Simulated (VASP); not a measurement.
Given:

```
Ca
1.0
    0.00000     2.26734     2.26734
    2.26734     0.00000     2.26734
    2.26734     2.26734     0.00000
Ca
1
Cartesian
  0.00000   0.00000   0.00000
```

All values below come from LDA (Ceperley-Alder, Perdew-Zunger), VASP's LDA PAW potentials (set 64) (plane waves; VASP). Run with 500 eV cut-off, 14×14×14 Γ-centred mesh, first-order Methfessel-Paxton smearing of 0.10 eV, potentials Ca_sv.

Energy and stress use the plane-wave basis of the starting cell.

Q: The ions, cell shape and volume at an external pressure of 30.0 GPa are relaxed. Give the cell that the relaxation ends in.

A: 
```
Ca
1.0
    0.00000     2.16847     2.16847
    2.16847     0.00000     2.16847
    2.16847     2.16847     0.00000
Ca
1
Direct
  0.00000   0.00000   0.00000
```
Space group Fm-3m (225), at a tolerance of 0.03 Å.

Q: How do energy and volume change from the first to the last step?

A: The energy (σ→0) changes by +447.8 meV/atom and the volume by -12.5 %, in 4 ionic steps.

The compound is Ca in the fcc structure. This run relaxes it under an external pressure of 30 GPa, where real calcium is bcc, so the fcc cell is a hypothetical phase there. Symmetry was kept, so distortions that lower it aren't found.
